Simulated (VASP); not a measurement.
```
CELL_PARAMETERS angstrom
      2.19806    -3.92431     0.00000
      2.19806     3.92431     0.00000
      0.00000     0.00000     5.96410
ATOMIC_POSITIONS crystal
  Te 0.00000 0.26300 0.66667
  Te 0.73700 0.73700 0.00000
  Te 0.27630 0.01330 0.33333
```

The base run (VASP): PBE GGA, plane waves, VASP's PBE PAW potentials (set 64). Settings: 400 eV cut-off, 5×5×4 Γ-centred mesh, Gaussian smearing of 0.050 eV, potentials Te.

One setting is varied; ΔE counts from the most expensive setting. The base run took about 20 core-seconds. The timings are rough (shared machines, no repeats); factors under 2 mean little.

Pressures at a finite cut-off, here 400 eV, hold a Pulay part, which this task's highest cut-off puts under 0.2 GPa.

```
setting                                                 cost over the base run  electronic steps  ΔE (meV/atom)  pressure (GPa)
------------------------------------------------------  ----------------------  ----------------  -------------  --------------
KGAMMA = .TRUE., KSPACING = 0.6, KPOINTS file removed                about 1/3                12           56.2            1.68
KGAMMA = .TRUE., KSPACING = 0.5, KPOINTS file removed     within a factor of 2                12           10.9            1.41
KGAMMA = .TRUE., KSPACING = 0.35, KPOINTS file removed    within a factor of 2                12            1.7            1.31
base run                                                             reference                12            1.7            1.31
KGAMMA = .FALSE., KSPACING = 0.3, KPOINTS file removed    within a factor of 2                12            0.5            1.29
KGAMMA = .TRUE., KSPACING = 0.16, KPOINTS file removed           about 7 times                12            0.0            1.28
```

Left out are runs that failed, have no time on record or changed the cell.

The compound is Te in the trig structure. The cell was not relaxed at this level, it is distorted from the ideal structure.
